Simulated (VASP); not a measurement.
All values below come from PBE GGA, VASP's PBE PAW potentials (set 64) (plane waves; VASP 6.6.1).

A VASP calculation is set up with these files.

INCAR:
```
! general
SYSTEM = Mg2Si
PREC   = Accurate
ENCUT  = 400   ! plane-wave cut-off (eV)
LREAL  = .FALSE.
LASPH  = .TRUE.   ! aspherical one-centre terms

! electronic loop
EDIFF  = 1E-6   ! SCF stop (eV)
NELM   = 100   ! most electronic steps
ALGO   = Normal   ! blocked Davidson

! smearing
ISMEAR = 0   ! Gaussian
SIGMA  = 0.05

! functional
GGA    = PE   ! PBE

! ions
ISIF   = 2   ! forces and stress, cell fixed

! output
LWAVE  = .FALSE.
LCHARG = .FALSE.
```

File POSCAR:
```
Mg2Si
1
    0.0000000000     3.2385000000     3.2385000000
    3.2385000000     0.0000000000     3.2385000000
    3.2385000000     3.2385000000     0.0000000000
Mg Si
2 1
Direct
  0.2500000000   0.2500000000   0.2500000000
  0.7500000000   0.7500000000   0.7500000000
  0.0000000000   0.0000000000   0.0000000000
```

KPOINTS:
```
Automatic mesh
0
Monkhorst-Pack
4 4 4
0 0 0
```

POTCAR, in this order: Mg Si (PBE.64 set). Program: vasp_std.

The resulting files:

File OUTCAR:
```
 ion  position               nearest neighbor table
   1  0.250  0.250  0.250-   3 2.80   3 2.80   3 2.80   3 2.80   2 3.24   2 3.24   2 3.24   2 3.24
                             2 3.24   2 3.24
   2  0.750  0.750  0.750-   3 2.80   3 2.80   3 2.80   3 2.80   1 3.24   1 3.24   1 3.24   1 3.24
                             1 3.24   1 3.24
   3  0.000  0.000  0.000-   2 2.80   2 2.80   2 2.80   1 2.80   2 2.80   1 2.80   1 2.80   1 2.80
  LATTYP: Found a face centered cubic cell.
 ALAT       =     6.4770000000
 Subroutine PRICEL returns:
 Original cell was already a primitive cell.
 Subroutine GETGRP returns: Found 48 space group operations
The static configuration has the point symmetry O_h .
The dynamic configuration has the point symmetry O_h .
 Subroutine INISYM returns: Found 48 space group operations
 Subroutine IBZKPT returns following result:
 Found     10 irreducible k-points:

 Following reciprocal coordinates:
            Coordinates               Weight
  0.125000  0.125000  0.125000      8.000000
  0.375000  0.125000  0.125000     24.000000
 -0.375000  0.125000  0.125000     24.000000
 -0.125000  0.125000  0.125000     24.000000
  0.375000  0.375000  0.125000     24.000000
 -0.375000  0.375000  0.125000     48.000000
 -0.125000  0.375000  0.125000     48.000000
 -0.375000 -0.375000  0.125000     24.000000
  0.375000  0.375000  0.375000      8.000000
 -0.375000  0.375000  0.375000     24.000000
   k-points           NKPTS =     10   k-points in BZ     NKDIM =     10   number of bands    NBANDS=      8
   number of dos      NEDOS =    301   number of ions     NIONS =      3
   total plane-waves  NPLWV =  27000
   dimension x,y,z NGX =    30 NGY =   30 NGZ =   30
   dimension x,y,z NGXF=    60 NGYF=   60 NGZF=   60
   ions per type =               2   1
   PREC   = accura    normal or accurate (medium, high low for compatibility)
   ISTART =      0    job   : 0-new  1-cont  2-samecut
   ICHARG =      2    charge: 1-file 2-atom 10-const
   ISPIN  =      1    spin polarized calculation?
   LNONCOLLINEAR =      F non collinear calculations
   LSORBIT =      F    spin-orbit coupling
   INIWAV =      1    electr: 0-lowe 1-rand  2-diag
   ENCUT  =  400.0 eV  29.40 Ry    5.42 a.u.   7.47  7.47  7.47*2*pi/ulx,y,z
   NELM   =    100;   NELMIN=  2; NELMDL= -5     # of ELM steps
   EDIFF  = 0.1E-05   stopping-criterion for ELM
   LREAL  =      F    real-space projection
   NLSPLINE    = F    spline interpolate recip. space projectors
   LMAXMIX     =    2 max onsite mixed and CHGCAR
   VOSKOWN=      0    Vosko Wilk Nusair interpolation
   EDIFFG = 0.1E-04   stopping-criterion for IOM
   NSW    =      0    number of steps for IOM
   NBLOCK =      1;   KBLOCK =      1    inner block; outer block
   IBRION =     -1    ionic relax: 0-MD 1-quasi-New 2-CG
   NFREE  =      0    steps in history (QN), initial steepest desc. (CG)
   ISIF   =      2    stress and relaxation
   ISYM   =      2    0-nonsym 1-usesym 2-fastsym
   TEIN   =    0.0    initial temperature
   TEBEG  =    0.0;   TEEND  =   0.0 temperature during run
   SMASS  =  -3.00    Nose mass-parameter (am)
   PSTRESS=    0.0 pullay stress
   NELECT =       8.0000    total number of electrons
   EFERMI =   0.00;   METHOD = LEGACY
   ISMEAR =     0;   SIGMA  =   0.05  broadening in eV -4-tet -1-fermi 0-gaus
   IALGO  =     38    algorithm
   LDIAG  =      T    sub-space diagonalisation (order eigenvalues)
   IMIX   =      4    mixing-type and parameters
     AMIX     =   0.40;   BMIX     =  1.00
     AMIX_MAG =   1.60;   BMIX_MAG =  1.00
     AMIN     =   0.10
   GGA     = PE    functional components
   VOSKOWN =     0    Vosko Wilk Nusair interpolation
   LHFCALC =     F    Hartree Fock is set to
   LHFONE  =     F    Hartree Fock one center treatment
   AEXX    =    0.0000 exact exchange contribution
   IVDW    =     0    specifies the selected vdW correction
...
```

File OSZICAR:
```
       N       E                     dE             d eps       ncg     rms          rms(c)
DAV:   1     0.376675100872E+01    0.37668E+01   -0.23803E+03   160   0.584E+02
DAV:   2    -0.921757883021E+01   -0.12984E+02   -0.12432E+02   240   0.604E+01
DAV:   3    -0.943545010332E+01   -0.21787E+00   -0.21787E+00   232   0.924E+00
DAV:   4    -0.943631169942E+01   -0.86160E-03   -0.86160E-03   240   0.653E-01
DAV:   5    -0.943631219909E+01   -0.49967E-06   -0.49967E-06   240   0.165E-02    0.339E+00
DAV:   6    -0.894683805774E+01    0.48947E+00   -0.12936E+00   168   0.462E+00    0.186E+00
DAV:   7    -0.888320020865E+01    0.63638E-01   -0.37951E-01   200   0.273E+00    0.878E-01
DAV:   8    -0.888286199469E+01    0.33821E-03   -0.11734E-02   168   0.776E-01    0.220E-01
DAV:   9    -0.888285721722E+01    0.47775E-05   -0.18677E-04   264   0.998E-02    0.151E-01
DAV:  10    -0.888294766477E+01   -0.90448E-04   -0.20870E-04   184   0.830E-02    0.612E-02
DAV:  11    -0.888294204381E+01    0.56210E-05   -0.83477E-06   176   0.154E-02    0.339E-02
DAV:  12    -0.888294022467E+01    0.18191E-05   -0.14008E-05   176   0.175E-02    0.461E-03
DAV:  13    -0.888294030073E+01   -0.76057E-07   -0.38656E-07    88   0.418E-03
   1 F= -.88829403E+01 E0= -.88829403E+01  d E =-.158220E-11
```

File OUTCAR:
```
------------------------ aborting loop because EDIFF is reached ----------------------------------------
  FORCE on cell =-STRESS in cart. coord.  units (eV):
  Direction    XX          YY          ZZ          XY          YZ          ZX
  --------------------------------------------------------------------------------------
  Total       -1.1321965     -1.1321965     -1.1321965      0.0000000      0.0000000     -0.0000000
  in kB      -26.7036545    -26.7036545    -26.7036545      0.0000000      0.0000000     -0.0000000
  external PRESSURE =     -26.7036545 kB  Pullay stress =       0.0000000 kB
  volume of cell :       67.93
      direct lattice vectors                 reciprocal lattice vectors
     0.000000000  3.238500000  3.238500000    -0.154392466  0.154392466  0.154392466
     3.238500000  0.000000000  3.238500000     0.154392466 -0.154392466  0.154392466
     3.238500000  3.238500000  0.000000000     0.154392466  0.154392466 -0.154392466
  FREE ENERGIE OF THE ION-ELECTRON SYSTEM (eV)
  ---------------------------------------------------
  free  energy   TOTEN  =        -8.8829403007 eV

  energy  without entropy=       -8.8829403007  energy(sigma->0) =       -8.88294030
```
(Selected blocks of OUTCAR.)

The compound is Mg2Si in the antifluorite structure. The cell was not relaxed at this level. The k-mesh is coarse (spacing up to 0.42 per Å, 2π included), so the numbers may not be converged in it. The run is one of a series of settings (KPOINTS 4×4×4 Monkhorst-Pack mesh against the base run), some of them coarse on purpose.
